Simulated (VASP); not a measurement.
The cell holds one SnS2 (1T layered) monolayer, with vacuum along c. Ionisation potential and electron affinity count from the cell's own band edges, surface states included. HSE06 is taken at the same geometry.

```yaml
crystal:
  lattice:
    - [3.70038, 0.00000, 0.00000]
    - [-1.85019, 3.20462, 0.00000]
    - [0.00000, 0.00000, 21.27439]
  atoms:
    - { symbol: S, position: [0.66667, 0.33333, 0.43056] }
    - { symbol: S, position: [0.33333, 0.66667, 0.56944] }
    - { symbol: Sn, position: [0.00000, 0.00000, 0.50000] }
```

Method: PBE GGA, VASP's PBE PAW potentials (set 64) (plane waves; VASP). Run with 400 eV cut-off, 12×12×1 Γ-centred mesh, Gaussian smearing of 0.050 eV, potentials S Sn_d.

The energy to cut it from the bulk, per area comes out near zero (roughly 0.7 meV/Å²), because plain PBE lacks the dispersion forces that hold the layers together; the real binding is much stronger. With PBE, the ionisation potential is 6.81 eV and the electron affinity is 5.24 eV. The ionisation potential (HSE06) is 7.44 eV and the electron affinity (HSE06) is 5.01 eV. The HSE06 gap on the mesh is 2.43 eV.

The cell is a sheet with vacuum, built from SnS2 (1T layered).
